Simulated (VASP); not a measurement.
**Sc6Te2Rh (a cell with a defect): single point with PBE**

Sc6Te2Rh (a cell with a defect):

```
CELL_PARAMETERS angstrom
3.70328 6.59818 -0.00626
-3.76084 6.63140 -0.06661
0.03001 -0.02092 3.91490
ATOMIC_POSITIONS crystal
Sc 0.25874 0.76222 0.01406
Sc 0.73424 0.00078 0.05350
Sc 0.95632 0.25911 0.01159
Sc 0.47152 0.97200 0.52158
Sc 0.97454 0.65402 0.52230
Sc 0.02408 0.98721 0.53162
Rh 0.63310 0.36232 0.45094
Te 0.32662 0.34012 0.97685
Te 0.66390 0.65333 0.01223
```

The cell was built by a generator and needn't be a form met in nature.

- Program: VASP 6.6.1
- Task: single point
- Functional: PBE
- Potentials or basis: VASP PAW PBE potentials, release 64 (Sc_sv, Rh_pv, Te)
- Cutoff: 520 eV
- k mesh: 4 × 3 × 6
- Occupations: gaussian, width 0.1 eV
- Spin: no spin polarisation

* Pressure: 7.5 GPa
* Largest force: 2.551 eV/Å
* Band gap on the k mesh: none (metal or under the smearing width)

Forces on the atoms (eV/Å):
```
Sc   1.048 -1.006  0.152
Sc  -0.111  1.720 -0.398
Sc   0.117  0.928  0.239
Sc  -2.167 -1.007  0.140
Sc   2.200 -1.291 -0.021
Sc  -1.082 -0.003 -0.337
Rh   0.976  0.004 -0.112
Te  -0.722 -0.221  0.280
Te  -0.258  0.874  0.057
```

Stress tensor (GPa, compression positive):
```
10.21 -2.68 -0.53
-2.68  5.11  0.27
-0.53  0.27  7.19
```

Levels at points of the mesh, in eV from the Fermi level:
```
           k point  band 43  band 44  band 45  band 46  band 47  band 48  band 49  band 50  band 51  band 52
(0.00, 0.00, 0.00)    -0.86    -0.80    -0.18     0.00     0.10     0.25     0.48     0.55     0.66     1.05
(0.50, 0.00, 0.00)    -0.90    -0.55    -0.35    -0.22    -0.03     0.20     0.44     0.59     0.85     1.08
(0.00, 0.00, 0.50)    -0.68    -0.65    -0.46    -0.20    -0.18     0.38     0.53     0.70     0.90     1.32
(0.50, 0.00, 0.50)    -0.62    -0.55    -0.53    -0.23    -0.10    -0.03     0.50     0.67     0.74     1.15
```

Run time: 9.5 min on 1 thread of AMD EPYC 9R45 96-Core Processor (Zen 5), with other jobs on the host, peak memory 0.49 GiB.

Spin-orbit coupling is left out, which matters for the levels of Te.
